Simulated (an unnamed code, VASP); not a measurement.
# Cross-check of GaSi2P between VASP and the unnamed code, part 2 of 2

Wanted: the spread between two codes on one cell, functional and k mesh. The cell is generated by rule, not measured, and may not be a known phase. The cell is taken from a series of runs on this material, whose earlier steps may have relaxed, scaled, displaced or heated it; both programs get it as it stands.

VASP 6.6.1 and the unnamed code.

So far. Step 2 (unnamed code: single point, PBEsol, pair 1): The run ends at a pressure of 0.01 GPa, with forces up to 0.0026 eV/Å. Step 3 (VASP: single point, PBEsol, pair 1): The run ends at a pressure of 0.02 GPa, with forces up to 0.012 eV/Å.

## Step 5: VASP: single point, PBEsol, pair 2

Level of this step: PBEsol; plane waves and PAW (Ga_d, P, Si); invented cell (VASP).

A single point takes one fixed geometry, so differences don't come from the geometry; what else differs is listed under the comparison.

INCAR

```
SYSTEM = GaSi2P
PREC = Accurate
ENCUT = 500
EDIFF = 1E-06
NELM = 120
ISMEAR = -1
SIGMA = 0.02
LREAL = .FALSE.
ALGO = Normal
GGA = PS
NBANDS = 34
LORBIT = 11
LWAVE = .FALSE.
LCHARG = .FALSE.
ISIF = 2
LASPH = .TRUE.
GGA_COMPAT = .FALSE.
EFERMI = MIDGAP
KPAR = 4
```

POSCAR

```
GaSi2P
1.0
    3.8421518345      0.0000000000      0.0000000000
    0.0000000000      5.4375237944     -0.0000027723
    0.0000000000     -0.0000039206      7.6837636921
Ga P Si
2 2 4
Direct
    0.0000000000      0.0105497135      0.1195673502
    0.5000000000      0.5105497134      0.3815072346
    0.5000000000      0.2658580672      0.1263064031
    0.0000000000      0.7658580671      0.3747681818
    0.0000000000      0.9875651315      0.6251883652
    0.5000000000      0.2360270878      0.6275198552
    0.5000000000      0.4875651315      0.8758862196
    0.0000000000      0.7360270878      0.8735547296
```

KPOINTS

```
Automatic mesh
0
Gamma
6 4 4
0 0 0
```

PAW data sets: Ga_d, P and Si (PBE family, release 64).

Run with:

```
mpirun -np 4 vasp_std
```

Numbers of over 12 decimals in the logs are rounded to 6 here.

What it wrote:

```text
[banner, memory and clock lines left out]
running    4 mpi-ranks, on    1 nodes
[...]
[... a notice as in an earlier step ...]

 LDA part: xc-table for (Slater+PW92), standard interpolation
 POSCAR, INCAR and KPOINTS ok, starting setup
[...]
entering main loop
       N       E                     dE             d eps       ncg     rms          rms(c)
DAV:   1     0.350077191006E+03    0.35008E+03   -0.22061E+04  2508   0.178E+03
DAV:   2     0.603174036504E+01   -0.34405E+03   -0.33066E+03  2696   0.431E+02
DAV:   3    -0.411937986031E+02   -0.47226E+02   -0.45536E+02  2944   0.129E+02
[... 3 cycles as in an earlier step ...]
DAV:   7    -0.426219320912E+02    0.21318E+00   -0.76479E-01  3006   0.424E+00    0.107E+00
DAV:   8    -0.426199339769E+02    0.19981E-02   -0.10561E-01  3174   0.338E+00    0.350E-01
DAV:   9    -0.426201401730E+02   -0.20620E-03   -0.85082E-03  3544   0.103E+00    0.128E-01
DAV:  10    -0.426202142580E+02   -0.74085E-04   -0.11382E-03  3008   0.339E-01    0.581E-02
DAV:  11    -0.426202917213E+02   -0.77463E-04   -0.17316E-04  3206   0.939E-02    0.237E-02
DAV:  12    -0.426203021869E+02   -0.10466E-04   -0.18496E-05  3124   0.241E-02    0.867E-03
DAV:  13    -0.426203035386E+02   -0.13518E-05   -0.38891E-06  2620   0.165E-02    0.322E-03
DAV:  14    -0.426203036052E+02   -0.66596E-07   -0.38010E-07  1652   0.453E-03
   1 F= -.42620304E+02 E0= -.42620304E+02  d E =-.553284E-10
```

Hardware: 4 MPI ranks of Intel Xeon Platinum 8488C (Sapphire Rapids), shared host.

From OUTCAR (step 5):

```text
  Total        0.0417616      0.0210397      0.0001882      0.0000000     -0.0000000      0.0000000
  in kB        0.4168095      0.2099906      0.0018781      0.0000000     -0.0000001      0.0000000
  external PRESSURE =       0.2095594 kB  Pullay stress =       0.0000000 kB

  FREE ENERGIE OF THE ION-ELECTRON SYSTEM (eV)
  ---------------------------------------------------
  free  energy   TOTEN  =       -42.6203036052 eV

  energy  without entropy=      -42.6203036052  energy(sigma->0) =      -42.62030361

[... 3 parts as in an earlier step ...]

[... 1 further part left out ...]
[key lines of the parts left out:]
E-fermi :   5.7397
```

The run ends at a pressure of 0.02 GPa, with forces up to 0.012 eV/Å.

## Step 6: unnamed code: single point, PBEsol, pair 2

The same cell, functional, mesh and smearing now go to the unnamed code, which takes its cutoff from its data sets.

The cell is taken from a series of runs on this material, whose earlier steps may have relaxed, scaled, displaced or heated it; both programs get it as it stands.

input.yaml

```yaml
crystal:
  lattice:
    - [3.8421518345, 0.0, 0.0]
    - [0.0, 5.4375237944, -2.7723e-06]
    - [0.0, -3.9206e-06, 7.6837636921]
  atoms:
    - { symbol: Ga, position: [0.0, 0.0105496704, 0.1195673502] }
    - { symbol: P, position: [0.5, 0.265858094, 0.1263065093] }
    - { symbol: Ga, position: [0.5, 0.5105497565, 0.3815072346] }
    - { symbol: P, position: [0.0, 0.7658580403, 0.374768288] }
    - { symbol: Si, position: [0.0, -0.0124346698, 0.6251886117] }
    - { symbol: Si, position: [0.5, 0.2360271927, 0.62751969] }
    - { symbol: Si, position: [0.5, 0.4875649328, 0.8758864662] }
    - { symbol: Si, position: [0.0, 0.736026983, 0.8735545645] }
kpoints:
  mp_grid: { grid: [6, 4, 4] }
  band_path:
    path:
      - [0.0, 0.0, 0.0]
      - [-0.5, 0.0, 0.0]
      - [-0.5, 0.0, 0.5]
      - [0.0, 0.0, 0.5]
      - [0.0, 0.0, 0.0]
      - [0.0, -0.5, 0.5]
      - [-0.5, -0.5, 0.5]
      - [-0.5, 0.0, 0.0]
      - [-0.5, -0.5, 0.0]
      - [0.0, -0.5, 0.0]
      - [0.0, 0.0, 0.0]
    npoints: 10
hamiltonian:
  xc: pbesol
  pseudopotentials: { kind: paw, paw: { folder: soft_1 }, xc_functional: pbe }
scf:
  occupations: { method: fermi_dirac, width: 0.02 }
  n_extra_bands: 6
output:
  eigenvalues: true
  forces: true
  stress: true
  write_density: true
  write_potential: true
  elf: true
  volumetric_format: npy
```

Run with:

```
dft run input.yaml --threads 4 --pin off --max-ram 17510MiB --backend cpu --events-out ev --progress --plain --runs-dir out
```

What it wrote:

```text
[...]
Crystal: 8 atoms, lattice volume = 160.528 Å³
Basis set: ecut = 420 eV, 3115 PW (Γ), exchange–correlation on 54×80×108 points (8 copies of the dense FFT grid, shifted against one another)
Bands: 32, of which v1, the nominal top of the filled ones, is band 26 counted from 1 (25 counted from 0)
Symmetry: 4 space group operations
[...]
k-point 0: bands = [... 22 lower, 5.3997, 6.6078, 6.7042, 6.7380, 7.5829, 7.7250, 8.8207, 9.4864, ... 2 higher]
  k-point 1: bands = [... 22 lower, 5.5512, 5.8862, 6.2223, 6.6647, 7.7428, 8.7400, 8.7712, 9.5309, ... 2 higher]
  k-point 2: bands = [... 22 lower, 5.0132, 5.3670, 6.2442, 6.5046, 7.9197, 8.4114, 9.6422, 9.7575, ... 2 higher]
  k-point 35: bands = [... 22 lower, 4.4324, 4.4324, 4.7441, 4.7441, 9.6459, 9.6459, 9.9373, 9.9373, ... 2 higher]
[key lines of the parts left out:]
SCF converged after 8 iterations
Free energy (F): -11453.883879 eV
Fermi energy:    7.138358 eV
P = ⅓ Tr σ = 0.0061 GPa (0.061 kbar)
```

Run time: 11 s. Hardware: 4 threads of Arm Neoverse V2, shared host; peak memory 0.64 GiB.

## Step 7: Comparison

The two programs side by side:

```tsv
quantity	unnamed code	VASP	difference
pressure (GPa)	0.01	0.02	-0.01
gap on the k mesh (eV)	0.822	0.819	+0.003
```

The largest component of a force difference here is 9 meV/Å. A gap on the mesh is an upper bound, since the band edges may lie between its points.

## Step 8: VASP: single point, PBEsol, pair 3

With cell and atoms fixed, the geometry can't cause a difference; cores, projectors, grids and the points listed under the comparison can. This pair takes another cell of the material, with 16 atoms against 8 for the pair before.

Edit INCAR of step 5 so:

```diff
@@ -5,4 +5,4 @@
 NELM = 120
-ISMEAR = -1
-SIGMA = 0.02
+ISMEAR = 0
+SIGMA = 0.01
 LREAL = .FALSE.
@@ -10,3 +10,3 @@
 GGA = PS
-NBANDS = 34
+NBANDS = 68
 LORBIT = 11
```

POSCAR

```
GaSi2P
1.0
    3.8455206780      0.0000000000      0.0000000000
    0.0000000000      5.4340005259     -0.0000368592
    0.0000000000     -0.0001042541     15.3733620140
Ga P Si
4 4 8
Direct
    0.0000000000      0.0080206981      0.0608073306
    0.5000000000      0.5224992092      0.1871502938
    0.0000000000      0.0224992092      0.3144616234
    0.5000000000      0.5080206981      0.4408045866
    0.5000000000      0.2639270940      0.0631212604
    0.0000000000      0.7720526336      0.1895841410
    0.5000000000      0.2720526336      0.3120277762
    0.0000000000      0.7639270940      0.4384906568
    0.0000000000      0.9880049652      0.5635141322
    0.5000000000      0.2366678629      0.5640841394
    0.5000000000      0.4797615961      0.6903255217
    0.0000000000      0.7290659410      0.6864319161
    0.0000000000      0.9797615961      0.8112863954
    0.5000000000      0.2290659410      0.8151800011
    0.5000000000      0.4880049652      0.9380977850
    0.0000000000      0.7366678629      0.9375277778
```

KPOINTS

```
Automatic mesh
0
Gamma
6 4 2
0 0 0
```

Run with:

```
mpirun -np 4 vasp_std
```

What it wrote:

```text
[banner, memory and clock lines left out]
running    4 mpi-ranks, on    1 nodes
[...]
[... a notice as in an earlier step ...]

 LDA part: xc-table for (Slater+PW92), standard interpolation
 POSCAR, INCAR and KPOINTS ok, starting setup
[...]
entering main loop
       N       E                     dE             d eps       ncg     rms          rms(c)
DAV:   1     0.861586193293E+03    0.86159E+03   -0.41387E+04  3544   0.177E+03
DAV:   2     0.692513981011E+02   -0.79233E+03   -0.75168E+03  3656   0.509E+02
DAV:   3    -0.761730277900E+02   -0.14542E+03   -0.13843E+03  3896   0.159E+02
DAV:   4    -0.869654365866E+02   -0.10792E+02   -0.10668E+02  4260   0.434E+01
[...]
DAV:  13    -0.853997449267E+02   -0.20802E-05   -0.44289E-05  4416   0.946E-02    0.857E-03
DAV:  14    -0.853997458815E+02   -0.95477E-06   -0.15446E-05  3628   0.544E-02    0.304E-03
DAV:  15    -0.853997467509E+02   -0.86939E-06   -0.93313E-06  3368   0.197E-02
   1 F= -.85399747E+02 E0= -.85399747E+02  d E =0.000000E+00
```

From OUTCAR (step 8):

```text
  Total        0.0467525      0.0446396      0.0108918      0.0000000      0.0025075      0.0000000
  in kB        0.2331694      0.2226319      0.0543208      0.0000000      0.0125057      0.0000000
  external PRESSURE =       0.1700407 kB  Pullay stress =       0.0000000 kB

 POSITION                                       TOTAL-FORCE (eV/Angst)
 -----------------------------------------------------------------------------------
      0.00000      0.04358      0.93481         0.000000     -0.002579      0.001203
      1.92276      2.83924      2.87711         0.000000     -0.000151      0.002902
      0.00000      0.12223      4.83433         0.000000     -0.000744     -0.002740
      1.92276      2.76054      6.77663         0.000000     -0.002354     -0.001072
      1.92276      1.43417      0.97038         0.000000     -0.000615      0.010323
      0.00000      4.19531      2.91452         0.000000      0.000441     -0.007399
      1.92276      1.47830      4.79691         0.000000      0.000415      0.007203
      0.00000      4.15113      6.74105         0.000000     -0.000634     -0.010583
      0.00000      5.36876      8.66307         0.000000     -0.005496     -0.005744
      1.92276      1.28599      8.67186         0.000000      0.008704     -0.004331
      1.92276      2.60695     10.61261         0.000000     -0.000322      0.001723
      0.00000      3.96167     10.55274         0.000000      0.000210     -0.002426
      0.00000      5.32394     12.47216         0.000000     -0.000330     -0.001467
      1.92276      1.24466     12.53205         0.000000      0.000214      0.002156
      1.92276      2.65172     14.42170         0.000000     -0.005480      0.006098
      0.00000      4.00296     14.41293         0.000000      0.008720      0.004152
 -----------------------------------------------------------------------------------
    total drift:                                0.000000      0.002798     -0.000242

  FREE ENERGIE OF THE ION-ELECTRON SYSTEM (eV)
  ---------------------------------------------------
  free  energy   TOTEN  =       -85.3997467509 eV

  energy  without entropy=      -85.3997467509  energy(sigma->0) =      -85.39974675

[... 3 further parts left out ...]
[key lines of the parts left out:]
E-fermi :   5.7113
```

The run ends at a pressure of 0.02 GPa, with forces up to 0.011 eV/Å.

## Step 9: unnamed code: single point, PBEsol, pair 3

The same cell, functional and mesh now go to the unnamed code, which takes its cutoff from its data sets.

The cell is taken from a series of runs on this material, whose earlier steps may have relaxed, scaled, displaced or heated it; both programs get it as it stands.

input.yaml

```yaml
crystal:
  lattice:
    - [3.845520678, 0.0, 0.0]
    - [0.0, 5.4340005259, -3.68592e-05]
    - [0.0, -0.0001042541, 15.373362014]
  atoms:
    - { symbol: Ga, position: [0.0, 0.0080215421, 0.0608073306] }
    - { symbol: P, position: [0.5, 0.2639315028, 0.0631223262] }
    - { symbol: Ga, position: [0.5, 0.5225025435, 0.1871526992] }
    - { symbol: P, position: [0.0, 0.7720543077, 0.1895839274] }
    - { symbol: Ga, position: [0.0, 0.0224958749, 0.3144640288] }
    - { symbol: P, position: [0.5, 0.2720509594, 0.3120275626] }
    - { symbol: Ga, position: [0.5, 0.5080198541, 0.4408045866] }
    - { symbol: P, position: [0.0, 0.7639226853, 0.4384917227] }
    - { symbol: Si, position: [0.0, -0.0119983122, 0.5635147788] }
    - { symbol: Si, position: [0.5, 0.2366632075, 0.5640824214] }
    - { symbol: Si, position: [0.5, 0.479759124, 0.6903245395] }
    - { symbol: Si, position: [0.0, 0.7290648599, 0.6864311151] }
    - { symbol: Si, position: [0.0, -0.0202359318, 0.8112854132] }
    - { symbol: Si, position: [0.5, 0.229067022, 0.8151792001] }
    - { symbol: Si, position: [0.5, 0.4880082426, 0.9380984316] }
    - { symbol: Si, position: [0.0, 0.7366725182, 0.9375260599] }
kpoints:
  mp_grid: { grid: [6, 4, 2] }
hamiltonian:
  xc: pbesol
  pseudopotentials: { kind: paw, paw: { folder: soft_1 }, xc_functional: pbe }
scf:
  occupations: { method: fixed }
  n_extra_bands: 9
output:
  eigenvalues: true
  forces: true
  stress: true
  band_densities: [{ e_range: [-0.08, 0] }, { e_range: [0.71, 0.84] }]
  volumetric_format: npy
```

Run with:

```
dft run input.yaml --threads 4 --pin off --max-ram 17510MiB --backend cpu --events-out ev --progress --plain --runs-dir out
```

What it wrote:

```text
[...]
k-point 23: bands = [... 48 lower, 5.1269, 5.1270, 5.4135, 5.4135, 8.9191, 8.9192, 8.9868, 8.9868, ... 5 higher]
--- Band densities, each state counted as filled ---
  window                                       electrons  max residual (eV)  cut levels
  e_range: [-0.08, 0]                           0.166667             2.2e-6           0
  e_range: [0.71, 0.84]                         0.166667             1.8e-4           0
[key lines of the parts left out:]
SCF converged after 10 iterations
Free energy (F): -22907.927011 eV
Fermi energy:    6.716647 eV
P = ⅓ Tr σ = -0.0020 GPa (-0.020 kbar)
```

The job ended after 14 s (4 threads of Arm Neoverse V2, shared host; peak memory 0.92 GiB).

The run ends at a pressure of 0.00 GPa, with forces up to 0.0079 eV/Å.

## Step 10: Comparison

The two programs side by side:

```tsv
quantity	unnamed code	VASP	difference
pressure (GPa)	0.00	0.02	-0.02
gap on the k mesh (eV)	0.806	0.801	+0.005
```

The largest component of a force difference here is 9 meV/Å. A gap on the mesh is an upper bound, since the band edges may lie between its points.

## Step 11: Outcome

* difference in gap on the k mesh (single point, PBEsol, pair 1): 0.0026 eV
* difference in gap on the k mesh (single point, PBEsol, pair 2): 0.0026 eV
* difference in gap on the k mesh (single point, PBEsol, pair 3): 0.0052 eV

In words: The difference in gap on the k mesh is 0.0052 eV (single point, PBEsol, pair 3), within the 0.08 eV picked in this series as the mark of a large difference. Pairs 1 and 2 hold one cell, so they aren't independent. 3 further pairs of this series are not shown here. How closely two codes agree says nothing of how well the functional describes the real material.

[Lines on the potential files, build, host, timing and source positions are cut from VASP's logs without a mark.]

[Logs are printed without paths, hosts, clocks, repeated set-up lines and the standing remarks that a program may print on its own settings, such as how far it seeks lower states.]

[Hosts, paths, dates, database ids (printed as entryN), source tags and the programs' standing remarks are cut or masked in the printed files.]

[VASP runs that did not converge can be left out without a line of their own.]
